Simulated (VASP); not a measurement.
Here is a VASP 6.6.1 calculation.

INCAR

```
SYSTEM = Mo2N
PREC = Accurate
ENCUT = 520
EDIFF = 1E-6
ISMEAR = 0
SIGMA = 0.1
LREAL = .FALSE.
LASPH = .TRUE.
NELM = 100
ALGO = Fast
ISIF = 2
LWAVE = .FALSE.
LCHARG = .TRUE.
LDIPOL = .TRUE.
IDIPOL = 3
DIPOL = 0.5 0.5 0.398
GGA = PE
IVDW = 12
LELF = .TRUE.
LVHAR = .TRUE.
LVACPOTAV = .TRUE.
NBANDS = 42
```

KPOINTS

```
regular mesh
0
G
  12 12 1
  0 0 0
```

POSCAR

```
Mo2N
1.0
    2.7716717729      0.0000000000      0.0000000000
   -1.3858358865      2.4003381663      0.0000000000
    0.0000000000      0.0000000000     23.1417475840
Mo N
4 2
Direct
    0.3333333333      0.6666666667      0.3163492198
    0.6666666667      0.3333333333      0.1944537673
    0.0000000000      1.5000000000      0.6024500757
    0.3333333333      1.1666666667      0.4805546233
    0.0000000000      0.0000000000      0.2554014935
   -0.3333333333      0.8333333333      0.5415023495
```

Potentials or basis: VASP PAW PBE potentials, release 64 (Mo_sv, N).

Launch:

```console
$ cat potpaw_PBE.64/Mo_sv/POTCAR potpaw_PBE.64/N/POTCAR > POTCAR
$ mpirun -np 1 vasp_std > vasp.out
```

(1) Estimate the largest force.

(2) What does it give for the work function of the upper face?

(3) What does it give for the work function of the lower face?

Answers

(1) 1.109 eV/Å.

(2) 5.15 eV.

(3) 5.15 eV.

The PBE+D3(BJ) single point behind this (6 atoms in its input) took 3.7 min on one MPI rank of Intel Xeon 6975P-C (Granite Rapids). The host was shared with other jobs.
